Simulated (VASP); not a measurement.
Method: PBE GGA, VASP's PBE PAW potentials (set 64) (plane waves; VASP 6.6.1).

Input for VASP

KPOINTS:
```
Automatic mesh
0
Gamma
15 15 15
0 0 0
```

File POSCAR:
```
Rh
1
    0.0000000000     1.9115416079     1.9115416079
    1.9115416079     0.0000000000     1.9115416079
    1.9115416079     1.9115416079     0.0000000000
Rh
1
Direct
  0.0000000000   0.0000000000   0.0000000000
```

### INCAR
```
LASPH=T   # aspherical one-centre terms
PREC=Accurate
IBRION=1   # quasi-Newton
EDIFF=1E-8
SIGMA=0.1
LCHARG=F
SYSTEM=Rh
ISMEAR=1   # Methfessel-Paxton
LMAXMIX=4   # l cut-off of mixed one-centre charges
NELM=100
GGA=PE   # PBE
ENCUT=400   # plane-wave cut-off (eV)
EDIFFG=-0.001
LREAL=F
NSW=30   # most ionic steps
ISIF=2
LWAVE=F
ALGO=Normal   # blocked Davidson
```

POTCAR, in this order: Rh_pv (PBE.64 set). Program: vasp_std.

The resulting files:

OUTCAR:
```
 ion  position               nearest neighbor table
   1  0.000  0.000  0.000-
  LATTYP: Found a face centered cubic cell.
 ALAT       =     3.8230832158
 Subroutine PRICEL returns:
 Original cell was already a primitive cell.
 Subroutine GETGRP returns: Found 48 space group operations
The static configuration has the point symmetry O_h .
The dynamic configuration has the point symmetry O_h .
 Subroutine INISYM returns: Found 48 space group operations
 Subroutine IBZKPT returns following result:
 Found    120 irreducible k-points:

 Following reciprocal coordinates:
            Coordinates               Weight
  0.000000  0.000000  0.000000      1.000000
  0.066667  0.000000  0.000000      8.000000
  0.133333  0.000000  0.000000      8.000000
  0.200000  0.000000  0.000000      8.000000
  0.266667  0.000000  0.000000      8.000000
  0.333333  0.000000  0.000000      8.000000
  0.400000  0.000000  0.000000      8.000000
  0.466667  0.000000  0.000000      8.000000
  0.066667  0.066667  0.000000      6.000000
  0.133333  0.066667  0.000000     24.000000
  0.200000  0.066667  0.000000     24.000000
  0.266667  0.066667  0.000000     24.000000
  0.333333  0.066667  0.000000     24.000000
  0.400000  0.066667  0.000000     24.000000
  0.466667  0.066667  0.000000     24.000000
 -0.466667  0.066667  0.000000     24.000000
 -0.400000  0.066667  0.000000     24.000000
 -0.333333  0.066667  0.000000     24.000000
 -0.266667  0.066667  0.000000     24.000000
 -0.200000  0.066667  0.000000     24.000000
 -0.133333  0.066667  0.000000     24.000000
 -0.066667  0.066667  0.000000     12.000000
  0.133333  0.133333  0.000000      6.000000
  0.200000  0.133333  0.000000     24.000000
  0.266667  0.133333  0.000000     24.000000
...
```

File OSZICAR:
```
       N       E                     dE             d eps       ncg     rms          rms(c)
DAV:   1     0.960714563711E+02    0.96071E+02   -0.81685E+03  2664   0.120E+03
DAV:   2    -0.656402494274E+01   -0.10264E+03   -0.98388E+02  2709   0.346E+02
DAV:   3    -0.775473979944E+01   -0.11907E+01   -0.11877E+01  3051   0.427E+01
DAV:   4    -0.776200270961E+01   -0.72629E-02   -0.72619E-02  2895   0.343E+00
DAV:   5    -0.776211236629E+01   -0.10966E-03   -0.10966E-03  3017   0.394E-01    0.973E+00
DAV:   6    -0.727646336886E+01    0.48565E+00   -0.11415E+00  2742   0.159E+01    0.336E+00
DAV:   7    -0.726003582181E+01    0.16428E-01   -0.19142E-02  2973   0.177E+00    0.163E+00
DAV:   8    -0.725638442897E+01    0.36514E-02   -0.30357E-03  2730   0.868E-01    0.161E-01
DAV:   9    -0.725629345964E+01    0.90969E-04   -0.59888E-05  3042   0.120E-01    0.177E-02
DAV:  10    -0.725629763090E+01   -0.41713E-05   -0.30362E-06  2841   0.252E-02    0.204E-03
DAV:  11    -0.725629766520E+01   -0.34305E-07   -0.17567E-07  3009   0.583E-03    0.111E-03
DAV:  12    -0.725629748145E+01    0.18375E-06   -0.94992E-09  1740   0.167E-03    0.130E-04
DAV:  13    -0.725629748030E+01    0.11523E-08   -0.29066E-10  1476   0.237E-04
   1 F= -.72562975E+01 E0= -.72562767E+01  d E =-.725630E+01
```

### OUTCAR
```
------------------------ aborting loop because EDIFF is reached ----------------------------------------
  FORCE on cell =-STRESS in cart. coord.  units (eV):
  Direction    XX          YY          ZZ          XY          YZ          ZX
  --------------------------------------------------------------------------------------
  Total        0.0063871      0.0063871      0.0063871      0.0000000      0.0000000      0.0000000
  in kB        0.7325393      0.7325393      0.7325393      0.0000000      0.0000000      0.0000000
  external PRESSURE =       0.7325393 kB  Pullay stress =       0.0000000 kB
  volume of cell :       13.97
      direct lattice vectors                 reciprocal lattice vectors
     0.000000000  1.911541608  1.911541608    -0.261568986  0.261568986  0.261568986
     1.911541608  0.000000000  1.911541608     0.261568986 -0.261568986  0.261568986
     1.911541608  1.911541608  0.000000000     0.261568986  0.261568986 -0.261568986
 POSITION                                       TOTAL-FORCE (eV/Angst)
 -----------------------------------------------------------------------------------
      0.00000      0.00000      0.00000         0.000000      0.000000      0.000000
 -----------------------------------------------------------------------------------
    total drift:                                0.000000     -0.000000      0.000000
  FREE ENERGIE OF THE ION-ELECTRON SYSTEM (eV)
  ---------------------------------------------------
  free  energy   TOTEN  =        -7.2562974803 eV

  energy  without entropy=       -7.2562350645  energy(sigma->0) =       -7.25627668

 reached required accuracy - stopping structural energy minimisation
```
(Selected blocks of OUTCAR.)

The compound is Rh in the fcc structure. It was relaxed first. The start is the result of an earlier pass.
